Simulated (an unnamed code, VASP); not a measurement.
# Cross-check of Li (Li(111)) between VASP and the unnamed code, part 2 of 2

Aim: how closely do two programs agree when they are given the same cell, functional and k mesh?

VASP 6.6.1 and the unnamed code.

So far. Step 4 (Side by side): The forces differ by 1.9 meV/Å r.m.s., which is 3.2 % of the r.m.s. force of 0.06 eV/Å (both taken over all components).

## 5. VASP: single point, LDA

Level of this step: LDA; plane waves and PAW (Li) (VASP).

With cell and atoms fixed, the geometry can't cause a difference; cores, projectors, grids and the points listed under the comparison can. The cell compared in this pair holds 592.28 Å³, against 718.86 Å³ for the pair before.

INCAR reads:

```
SYSTEM = Li
PREC = Normal
ENCUT = 350
EDIFF = 1E-06
NELM = 120
ISMEAR = 1
SIGMA = 0.1
LREAL = .FALSE.
ALGO = Normal
GGA = CA
NBANDS = 16
LORBIT = 11
LWAVE = .FALSE.
LCHARG = .FALSE.
KPAR = 4
IDIPOL = 3
LDIPOL = .TRUE.
DIPOL = 0.5 0.5 0.5
LVHAR = .TRUE.
LVACPOTAV = .TRUE.
```

POSCAR reads:

```
Li
1.0
    4.9356053327      0.0000000000      0.0000000000
    2.4678026663      4.2743596012      0.0000000000
    0.0000000000      0.0000000000     28.0747621974
Li
11
Direct
    0.6666666667      0.6666666667      0.3205726174
    0.0000000000      0.0000000000      0.3564580939
    0.3333333333      0.3333333333      0.3923435704
    0.6666666667      0.6666666667      0.4282290470
    0.0000000000      0.0000000000      0.4641145235
    0.3333333333      0.3333333333      0.5000000000
    0.6666666667      0.6666666667      0.5358854765
    0.0000000000      0.0000000000      0.5717709530
    0.3333333333      0.3333333333      0.6076564296
    0.6666666667      0.6666666667      0.6435419061
    0.0000000000      0.0000000000      0.6794273826
```

KPOINTS reads:

```
Automatic mesh
0
Gamma
6 6 1
0 0 0
```

The projector-augmented-wave data sets are Li (PBE family, release 64).

Run with:

```console
mpirun -np 4 vasp_std
```

What it wrote:

```text
[banner, memory and clock lines left out]
running    4 mpi-ranks, on    1 nodes
[...]
[... a notice as in an earlier step ...]

 LDA part: xc-table for (Slater(with rela. corr.)+CA(PZ))
 , standard interpolation
 POSCAR, INCAR and KPOINTS ok, starting setup
[...]
entering main loop
       N       E                     dE             d eps       ncg     rms          rms(c)
DAV:   1    -0.600827928116E+01   -0.60083E+01   -0.18568E+03   224   0.274E+02
DAV:   2    -0.218838629893E+02   -0.15876E+02   -0.14590E+02   336   0.443E+01
DAV:   3    -0.228491746102E+02   -0.96531E+00   -0.95346E+00   304   0.112E+01
DAV:   4    -0.228972234836E+02   -0.48049E-01   -0.48040E-01   360   0.277E+00
[...]
DAV:  20    -0.206021640789E+02   -0.64370E-05   -0.38590E-07   248   0.103E-03    0.170E-04
DAV:  21    -0.206021685156E+02   -0.44367E-05   -0.42641E-07   232   0.851E-04    0.462E-05
DAV:  22    -0.206021686654E+02   -0.14980E-06   -0.75113E-09   272   0.229E-04
|                                                                             |
|           W    W    AA    RRRRR   N    N  II  N    N   GGGG   !!!           |
|           W    W   A  A   R    R  NN   N  II  NN   N  G    G  !!!           |
|           W    W  A    A  R    R  N N  N  II  N N  N  G       !!!           |
|           W WW W  AAAAAA  RRRRR   N  N N  II  N  N N  G  GGG   !            |
|           WW  WW  A    A  R   R   N   NN  II  N   NN  G    G                |
|           W    W  A    A  R    R  N    N  II  N    N   GGGG   !!!           |
|                                                                             |
|     Did not find any points to average over, which means that no vacuum     |
|     field-free region was found. Please increase the size of  your cell     |
|     in the dimension of the dipole correction to obtain accurate            |
|     workfunction values.                                                    |
|                                                                             |

   1 F= -.20602169E+02 E0= -.20601929E+02  d E =-.719127E-03
```

From OUTCAR (step 5):

```text
  Total       -2.2456084     -2.2456084     -2.1009982      0.0000000     -0.0000000      0.0000000
  in kB       -6.0745909     -6.0745909     -5.6834061      0.0000000     -0.0000000      0.0000000
  external PRESSURE =      -5.9441960 kB  Pullay stress =       0.0000000 kB

 POSITION                                       TOTAL-FORCE (eV/Angst)
 -----------------------------------------------------------------------------------
      4.93561      2.84957      9.00000        -0.000000     -0.000000      0.104108
      0.00000      0.00000     10.00748         0.000000      0.000000      0.237302
      2.46780      1.42479     11.01495         0.000000      0.000000     -0.083075
      4.93561      2.84957     12.02243         0.000000      0.000000     -0.095239
      0.00000      0.00000     13.02990         0.000000     -0.000000      0.012133
      2.46780      1.42479     14.03738         0.000000     -0.000000     -0.000000
      4.93561      2.84957     15.04486        -0.000000     -0.000000     -0.012133
      0.00000      0.00000     16.05233        -0.000000     -0.000000      0.095239
      2.46780      1.42479     17.05981        -0.000000     -0.000000      0.083075
      4.93561      2.84957     18.06729        -0.000000     -0.000000     -0.237302
      0.00000      0.00000     19.07476         0.000000      0.000000     -0.104108
 -----------------------------------------------------------------------------------
    total drift:                                0.000000      0.000000      0.000000

  FREE ENERGIE OF THE ION-ELECTRON SYSTEM (eV)
  ---------------------------------------------------
  free  energy   TOTEN  =       -20.6021686654 eV

  energy  without entropy=      -20.6014495382  energy(sigma->0) =      -20.60192896

[... 1 part as in an earlier step ...]

[... 2 further parts left out ...]
[key lines of the parts left out:]
E-fermi :  -1.5273
```

## 6. The unnamed code: single point, LDA

The same cell, functional (in two slightly different forms), mesh and smearing now go to the unnamed code, which takes its cutoff from its data sets.

input.yaml reads:

```yaml
crystal:
  lattice:
    - [4.9356053327, 0.0, 0.0]
    - [2.4678026663, 4.2743596012, 0.0]
    - [0.0, 0.0, 28.0747621974]
  atoms:
    - { symbol: Li, position: [0.6666666667, 0.6666666667, 0.3205726174] }
    - { symbol: Li, position: [0.0, 0.0, 0.3564580939] }
    - { symbol: Li, position: [0.3333333333, 0.3333333333, 0.3923435704] }
    - { symbol: Li, position: [0.6666666667, 0.6666666667, 0.428229047] }
    - { symbol: Li, position: [0.0, 0.0, 0.4641145235] }
    - { symbol: Li, position: [0.3333333333, 0.3333333333, 0.5] }
    - { symbol: Li, position: [0.6666666667, 0.6666666667, 0.5358854765] }
    - { symbol: Li, position: [0.0, 0.0, 0.571770953] }
    - { symbol: Li, position: [0.3333333333, 0.3333333333, 0.6076564296] }
    - { symbol: Li, position: [0.6666666667, 0.6666666667, 0.6435419061] }
    - { symbol: Li, position: [0.0, 0.0, 0.6794273826] }
hamiltonian:
  xc: lda
  pseudopotentials: { kind: paw }
kpoints:
  mp_grid: { grid: [6, 6, 1] }
scf:
  occupations: { method: methfessel_paxton, width: 0.1 }
  n_extra_bands: 6
efield:
  axis: 3
  dipole_correction: true
  ramp_width: 0.04
output:
  forces: true
  eigenvalues: true
  write_density: true
  write_potential: true
  elf: true
  volumetric_format: npy
```

Run with:

```console
dft run input.yaml --threads 4 --pin off --max-ram 9216MiB --backend cpu --events-out ev --progress --plain --runs-dir out
```

What it wrote:

```text
[...]
Crystal: 11 atoms, lattice volume = 592.281 Å³
Basis set: ecut = 420 eV, 11595 PW (Γ)
Bands: 23, of which v1, the nominal top of the filled ones, is band 17 counted from 1 (16 counted from 0)
Symmetry: 6 space group operations
k-points: 7 of 36 (time reversal used)
[...]
k-point 1: bands = [... 13 lower, -3.1984, -2.2053, -1.2082, -0.4507, -0.2276, -0.0298, 0.1163, 0.5539, ... 2 higher]
  k-point 2: bands = [... 13 lower, -2.6799, -1.9296, -1.6889, -1.4377, -0.8678, -0.6994, -0.4501, -0.1056, ... 2 higher]
  k-point 6: bands = [... 13 lower, -2.5962, -2.1731, -2.1731, -2.0434, -1.3487, -1.3487, -1.2316, -0.5950, ... 2 higher]
[key lines of the parts left out:]
SCF converged after 6 iterations
Free energy (F): -2216.350368 eV
Fermi energy:    -1.291858 eV
Dipole field:    D = -0.000000 V/Å  (p = -0.000001 e·Å, saw-weighted, corrected)
Work function:   Φ+ = 2.8394 eV   Φ− = 2.8394 eV
```

Wall time 4.1 s (4 threads of Arm Neoverse V1, shared host); peak memory 0.66 GiB.

## 7. Comparison

What differs besides the data sets and the points named for the pairs above, as far as they apply: the two LDA forms differ slightly. Total energies have different zeros and are not compared.

Compared:

```tsv
quantity	unnamed code	VASP	difference
work function, lower of the two faces (eV)	2.84	2.84	0.00
work function, higher of the two faces (eV)	2.84	2.84	0.00
```

Forces on 10 of the 11 atoms, picked by the larger force of the two programs (eV/Å; atoms numbered as in POSCAR):

```tsv
atom	unnamed code x, y, z	VASP x, y, z
Li1	0.000, 0.000, 0.115	0.000, 0.000, 0.104
Li2	0.000, 0.000, 0.242	0.000, 0.000, 0.237
Li3	0.000, 0.000, -0.080	0.000, 0.000, -0.083
Li4	0.000, 0.000, -0.096	0.000, 0.000, -0.095
Li5	0.000, 0.000, 0.013	0.000, 0.000, 0.012
Li7	0.000, 0.000, -0.013	0.000, 0.000, -0.012
Li8	0.000, 0.000, 0.096	0.000, 0.000, 0.095
Li9	0.000, 0.000, 0.080	0.000, 0.000, 0.083
Li10	0.000, 0.000, -0.242	0.000, 0.000, -0.237
Li11	0.000, 0.000, -0.115	0.000, 0.000, -0.104
```

The forces differ by 3.0 meV/Å r.m.s., which is 4.3 % of the r.m.s. force of 0.07 eV/Å (both taken over all components).

## 8. VASP: single point, r2SCAN

A single point gives forces, pressure and levels at one fixed geometry, so differences don't come from the geometry; what else differs is listed under the comparison.

INCAR, as its differences from that of step 5:

```diff
@@ -9,3 +9,4 @@
 ALGO = Normal
-GGA = CA
+METAGGA = R2SCAN
+LASPH = .TRUE.
 NBANDS = 16
```

POSCAR is that of step 5.

KPOINTS is that of step 5.

Run with:

```console
mpirun -np 4 vasp_std
```

What it wrote:

```text
[banner, memory and clock lines left out]
running    4 mpi-ranks, on    1 nodes
[...]
[... a notice as in an earlier step ...]

 LDA part: xc-table for (None), standard interpolation
 POSCAR, INCAR and KPOINTS ok, starting setup
[...]
entering main loop
       N       E                     dE             d eps       ncg     rms          rms(c)
DAV:   1    -0.980562913583E+01   -0.98056E+01   -0.18826E+03   224   0.279E+02
DAV:   2    -0.255502402829E+02   -0.15745E+02   -0.14486E+02   336   0.438E+01
DAV:   3    -0.264360206604E+02   -0.88578E+00   -0.87573E+00   304   0.108E+01
DAV:   4    -0.264754461533E+02   -0.39425E-01   -0.39422E-01   352   0.267E+00
[...]
DAV:  19    -0.242585230267E+02   -0.23698E-05   -0.24372E-06   304   0.816E-03    0.477E-04
DAV:  20    -0.242585484425E+02   -0.25416E-04   -0.50591E-06   240   0.906E-03    0.245E-04
DAV:  21    -0.242585490909E+02   -0.64840E-06   -0.15556E-07   280   0.249E-03
 [... a notice as in an earlier step ...]

   1 F= -.24258549E+02 E0= -.24258010E+02  d E =-.161715E-02
```

Parts of OUTCAR (step 8):

```text
  Total       -0.6722583     -0.6722583     -0.7764350      0.0000000      0.0000000      0.0000000
  in kB       -1.8185246     -1.8185246     -2.1003328      0.0000000      0.0000000      0.0000000
  external PRESSURE =      -1.9124606 kB  Pullay stress =       0.0000000 kB

 POSITION                                       TOTAL-FORCE (eV/Angst)
 -----------------------------------------------------------------------------------
      4.93561      2.84957      9.00000        -0.000000      0.000000      0.010715
      0.00000      0.00000     10.00748         0.000000      0.000000      0.201237
      2.46780      1.42479     11.01495        -0.000000     -0.000000     -0.103291
      4.93561      2.84957     12.02243         0.000000      0.000000     -0.085604
      0.00000      0.00000     13.02990        -0.000000      0.000000      0.013132
      2.46780      1.42479     14.03738        -0.000000      0.000000      0.000000
      4.93561      2.84957     15.04486        -0.000000      0.000000     -0.013132
      0.00000      0.00000     16.05233        -0.000000     -0.000000      0.085604
      2.46780      1.42479     17.05981         0.000000      0.000000      0.103291
      4.93561      2.84957     18.06729         0.000000      0.000000     -0.201237
      0.00000      0.00000     19.07476        -0.000000      0.000000     -0.010715
 -----------------------------------------------------------------------------------
    total drift:                                0.000000      0.000000     -0.000000

  FREE ENERGIE OF THE ION-ELECTRON SYSTEM (eV)
  ---------------------------------------------------
  free  energy   TOTEN  =       -24.2585490909 eV

  energy  without entropy=      -24.2569319366  energy(sigma->0) =      -24.25801004

[... 2 parts as in an earlier step ...]

[... 1 further part left out ...]
[key lines of the parts left out:]
E-fermi :  -1.3879
```

## 9. The unnamed code: single point, r2SCAN

The same cell, functional, mesh and smearing now go to the unnamed code, which takes its cutoff from its data sets.

input.yaml, as its differences from that of step 6:

```diff
@@ -18,3 +18,3 @@
 hamiltonian:
-  xc: lda
+  xc: r2scan
   pseudopotentials: { kind: paw }
@@ -32,5 +32 @@
   eigenvalues: true
-  write_density: true
-  write_potential: true
-  elf: true
-  volumetric_format: npy
```

Run with:

```console
dft run input.yaml --threads 4 --pin off --max-ram 9216MiB --backend cpu --events-out ev --progress --plain --runs-dir out
```

What it wrote:

```text
[...]
Crystal: 11 atoms, lattice volume = 592.281 Å³
Basis set: ecut = 500 eV, 14893 PW (Γ), exchange–correlation on 144×144×864 points (64 copies of the dense FFT grid, shifted against one another)
Bands: 23, of which v1, the nominal top of the filled ones, is band 17 counted from 1 (16 counted from 0)
Symmetry: 6 space group operations
[...]
k-point 1: bands = [... 13 lower, -3.2875, -2.1868, -1.0658, -0.2269, 0.0424, 0.2578, 0.4129, 0.9105, ... 2 higher]
  k-point 2: bands = [... 13 lower, -2.7060, -1.8709, -1.6073, -1.3196, -0.6884, -0.4676, -0.2149, 0.1932, ... 2 higher]
  k-point 6: bands = [... 13 lower, -2.6123, -2.1303, -2.1303, -2.0018, -1.2103, -1.2103, -1.1124, -0.3943, ... 2 higher]
[key lines of the parts left out:]
SCF converged after 7 iterations
Free energy (F): -2254.989495 eV
Fermi energy:    -1.151646 eV
Dipole field:    D = 0.000003 V/Å  (p = 0.000009 e·Å, saw-weighted, corrected)
Work function:   Φ+ = 2.7160 eV   Φ− = 2.7160 eV
```

The job ended after 7.7 s (4 threads; peak memory 0.82 GiB).

## 10. Differences

What differs besides the data sets and the points named for the pairs above, as far as they apply: VASP keeps PBE cores, the unnamed code makes them for the functional; the cutoff is 500 eV in the unnamed code and 350 eV in VASP (PREC = Normal). Total energies have different zeros and are not compared.

Compared:

```tsv
quantity	unnamed code	VASP	difference
work function, lower of the two faces (eV)	2.72	2.72	0.00
work function, higher of the two faces (eV)	2.72	2.72	0.00
```

Forces on 10 of the 11 atoms, picked by the larger force of the two programs (eV/Å; atoms numbered as in POSCAR):

```tsv
atom	unnamed code x, y, z	VASP x, y, z
Li1	0.000, 0.000, 0.011	0.000, 0.000, 0.011
Li2	0.000, 0.000, 0.205	0.000, 0.000, 0.201
Li3	0.000, 0.000, -0.103	0.000, 0.000, -0.103
Li4	0.000, 0.000, -0.087	0.000, 0.000, -0.086
Li5	0.000, 0.000, 0.013	0.000, 0.000, 0.013
Li7	0.000, 0.000, -0.013	0.000, 0.000, -0.013
Li8	0.000, 0.000, 0.087	0.000, 0.000, 0.086
Li9	0.000, 0.000, 0.103	0.000, 0.000, 0.103
Li10	0.000, 0.000, -0.205	0.000, 0.000, -0.201
Li11	0.000, 0.000, -0.011	0.000, 0.000, -0.011
```

The forces differ by 1.0 meV/Å r.m.s., which is 1.6 % of the r.m.s. force of 0.06 eV/Å (both taken over all components).

## 11. What came out

```json
{
  "r.m.s. force difference (single point, PBEsol)": "1.9 meV/Å",
  "r.m.s. force difference (single point, LDA)": "3.0 meV/Å",
  "r.m.s. force difference (single point, r2SCAN)": "0.98 meV/Å"
}
```

In words: The r.m.s. force difference is 3.0 meV/Å (single point, LDA), within the 12 meV/Å picked in this series as the mark of a large difference. 1 further run on this material is not shown. How closely two codes agree says nothing of how well the functional describes the real material.

[Lines on the potential files, build, host, timing and source positions are cut from VASP's logs without a mark.]

[Logs are printed without paths, hosts, clocks, repeated set-up lines and the standing remarks that a program may print on its own settings, such as how far it seeks lower states.]

[Hosts, paths, dates, database ids (printed as entryN), source tags and the programs' standing remarks are cut or masked in the printed files.]
